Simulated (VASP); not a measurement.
Level of theory: PBEsol GGA, VASP's PBE PAW potentials (set 64) (plane waves; VASP 6.6.1).

The input files of a VASP run:

**INCAR**
```
# general
SYSTEM  = InSb
PREC    = Accurate
ENCUT   = 530   # plane-wave cut-off (eV)
LREAL   = F
LASPH   = T   # aspherical one-centre terms

# electronic loop
EDIFF   = 1E-7
NELM    = 100   # most electronic steps
ALGO    = Normal   # blocked Davidson
LMAXMIX = 4

# smearing
ISMEAR  = 1   # Methfessel-Paxton
SIGMA   = 0.1   # width (eV)

# functional
GGA     = PS

# ions
IBRION  = 6
NSW     = 1   # most ionic steps
ISIF    = 3
POTIM   = 0.015
NFREE   = 2

# output
LWAVE   = F
LCHARG  = F
```

File POSCAR:
```
InSb
1
    0.0000000000     3.2592004841     3.2592004841
    3.2592004841     0.0000000000     3.2592004841
    3.2592004841     3.2592004841     0.0000000000
In Sb
1 1
Direct
  0.0000000000   0.0000000000   0.0000000000
  0.2500000000   0.2500000000   0.2500000000
```

KPOINTS:
```
Automatic mesh
0
Gamma
9 9 9
0 0 0
```

POTCAR, in this order: In_d Sb (PBE.64 set). Program: vasp_std.

Output of the run:

**OUTCAR**
```


   1 f  =    5.180850 THz    32.552238 2PiTHz  172.814543 cm-1    21.426263 meV

   2 f  =    5.180850 THz    32.552238 2PiTHz  172.814543 cm-1    21.426263 meV

   3 f  =    5.180850 THz    32.552238 2PiTHz  172.814543 cm-1    21.426263 meV

   4 f/i=    0.002556 THz     0.016058 2PiTHz    0.085250 cm-1     0.010570 meV

   5 f/i=    0.002556 THz     0.016058 2PiTHz    0.085250 cm-1     0.010570 meV

   6 f/i=    0.002556 THz     0.016058 2PiTHz    0.085250 cm-1     0.010570 meV

 ELASTIC MODULI CONTR FROM IONIC RELAXATION (kBar)
 Direction    XX          YY          ZZ          XY          YZ          ZX
 --------------------------------------------------------------------------------
 XX          -0.0000     -0.0000     -0.0000     -0.0000     -0.0000      0.0000
 YY          -0.0000     -0.0000     -0.0000     -0.0000     -0.0000      0.0000
 ZZ          -0.0000     -0.0000     -0.0000     -0.0000     -0.0000      0.0000
 XY          -0.0000     -0.0000     -0.0000   -189.4633      0.0000      0.0000
 YZ          -0.0000     -0.0000     -0.0000      0.0000   -189.4633     -0.0000
 ZX           0.0000      0.0000      0.0000      0.0000     -0.0000   -189.4633
 --------------------------------------------------------------------------------

 TOTAL ELASTIC MODULI (kBar)
 Direction    XX          YY          ZZ          XY          YZ          ZX
 --------------------------------------------------------------------------------
 XX         612.4983    340.1359    340.1359     -0.0000     -0.0000      0.0000
 YY         340.1359    612.4983    340.1359     -0.0000     -0.0000      0.0000
 ZZ         340.1359    340.1359    612.4983     -0.0000     -0.0000      0.0000
 XY          -0.0000     -0.0000     -0.0000    268.3246      0.0000      0.0000
 YZ          -0.0000     -0.0000     -0.0000      0.0000    268.3246     -0.0000
 ZX           0.0000      0.0000      0.0000      0.0000     -0.0000    268.3246
 --------------------------------------------------------------------------------
```
(Selected blocks of OUTCAR.)


The compound is InSb in the zinc blende structure. It was relaxed first.
